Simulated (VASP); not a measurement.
# Bi: single point with PBEsol

The system is Bi, a sheet with vacuum.

```xyz
1
Lattice="3.3014 0.0000 0.0000 -1.6507 2.8591 0.0000 0.0000 0.0000 23.8000" Properties=species:S:1:pos:R:3 pbc="T T T"
Bi    0.0000    0.0000    7.0001
```

The cell was built by a generator and needn't be a form met in nature.

```yaml
Program: VASP 6.6.1
Task: single point
Functional: PBEsol
Potentials_or_basis: VASP PAW PBE potentials, release 64 (Bi_d)
Cutoff: 520 eV
k_mesh: 9 × 9 × 1
Occupations: fermi-dirac, width 0.05 eV
Spin: no spin polarisation
Dipole_correction: yes
Further_INCAR_settings: ALGO = Normal; EDIFF = 1e-07; NBANDS = 14
```

- Band gap on the k mesh: none (metal or under the smearing width)

Levels at points of the mesh, in eV from the Fermi level:
```csv
k point,band 4,band 5,band 6,band 7,band 8,band 9,band 10,band 11
"(0.00, 0.00, 0.00)",-22.60,-22.60,-12.64,-2.64,3.14,4.27,4.57,5.28
```

Run time: 46 s on 1 thread of Intel(R) Xeon(R) Platinum 8559C (Emerald Rapids), on a shared host, peak memory 0.35 GiB.

Caveat: spin-orbit coupling is left out, which moves the levels of the heavy elements.
